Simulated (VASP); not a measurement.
Calculation: PBEsol GGA, VASP's PBE PAW potentials (set 64) (plane waves; VASP).

The input files of a VASP run:

### KPOINTS
```
Automatic mesh
0
Gamma
5 5 1
0 0 0
```

INCAR:
```
IDIPOL  =  3
SYSTEM  =  SnTe(100) slab
ISMEAR  =  0
LDIPOL  =  .TRUE.
ENCUT  =  400
GGA  =  PS
LWAVE  =  .TRUE.
LMAXMIX  =  4
LASPH  =  .TRUE.
ISIF  =  2   # forces and stress, cell fixed
ALGO  =  Normal   # blocked Davidson
LREAL  =  .FALSE.   # projection in real space or not
EDIFFG  =  -0.03   # ionic stop
NELM  =  100
LCHARG  =  .FALSE.
IBRION  =  2   # conjugate gradients
NSW  =  50
PREC  =  Normal
DIPOL  =  0.5 0.5 0.5
SIGMA  =  0.05   # width (eV)
NELMIN  =  4
EDIFF  =  1E-5   # SCF stop (eV)
```

### POSCAR
```
SnTe(100) slab
1
    4.4445095747     0.0000000000     0.0000000000
    0.0000000000     4.4445095747     0.0000000000
   -0.0000000000    -0.0000000000    27.4890537514
Sn Te
4 4
Direct
  0.0000000000   0.5000000000   0.3285090000
  0.5000000000   0.0000000000   0.4428360000
  0.0000000000   0.5000000000   0.5571640000
  0.5000000000   0.0000000000   0.6714910000
  0.0000000000   0.5000000000   0.4428360000
  0.5000000000   0.0000000000   0.3285090000
  0.0000000000   0.5000000000   0.6714910000
  0.5000000000   0.0000000000   0.5571640000
```

POTCAR, in this order: Sn_d Te (PBE.64 set). Program: vasp_std.

Q: What does the run give for the energy per atom (σ→0)?

A: 
```json
{
  "energy per atom (σ→0)": "-4.096 eV/atom"
}
```

File OSZICAR:
```
...
DAV:   6    -0.327705916966E+02    0.12931E-05   -0.61819E-05   640   0.780E-02
  12 F= -.32770592E+02 E0= -.32770592E+02  d E =-.160917E-01
       N       E                     dE             d eps       ncg     rms          rms(c)
DAV:   1    -0.327689192533E+02    0.16737E-02   -0.64124E-01   648   0.318E+00    0.159E-01
DAV:   2    -0.327709695685E+02   -0.20503E-02   -0.21400E-02   776   0.726E-01    0.514E-02
DAV:   3    -0.327710064465E+02   -0.36878E-04   -0.47878E-04   840   0.130E-01    0.460E-02
DAV:   4    -0.327710093714E+02   -0.29249E-05   -0.30928E-05   544   0.408E-02
  13 F= -.32771009E+02 E0= -.32771009E+02  d E =-.165093E-01
```

The cell is a thin slab with vacuum, built from SnTe (rock salt, which distorts at low temperature): (100) face.
